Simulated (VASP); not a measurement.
Input:

```yaml
crystal:
  lattice:
    - [0.00000, 2.14747, 2.18193]
    - [2.21137, 0.00000, 2.18193]
    - [2.21137, 2.14747, 0.00000]
  atoms:
    - { symbol: Ti, position: [0.00000, 0.00000, 0.00000] }
    - { symbol: C, position: [0.48026, 0.51974, 0.51974] }
```

The numbers are results of PBE GGA, VASP's PBE PAW potentials (set 64) (plane waves; VASP), not measurements. Run with 520 eV cut-off, 13×13×13 Γ-centred mesh, first-order Methfessel-Paxton smearing of 0.10 eV, potentials Ti_sv C.

**Question.** Which forces act on the atoms, in eV/Å?

**Answer.** 
| atom | Fx | Fy | Fz |
|---|---|---|---|
| Ti1 | 0.646 | 0.000 | 0.000 |
| C2 | -0.646 | 0.000 | 0.000 |

**Question.** Give the stress tensor in GPa (positive for a compressed cell).

**Answer.** 
```
-7.10   0.00   0.00
 0.00   1.59   0.00
 0.00   0.00  -4.40
```
The pressure is its mean diagonal, -3.30 GPa.

The compound is TiC in the rock salt structure. The cell was not relaxed at this level, atoms are displaced from their ideal sites.
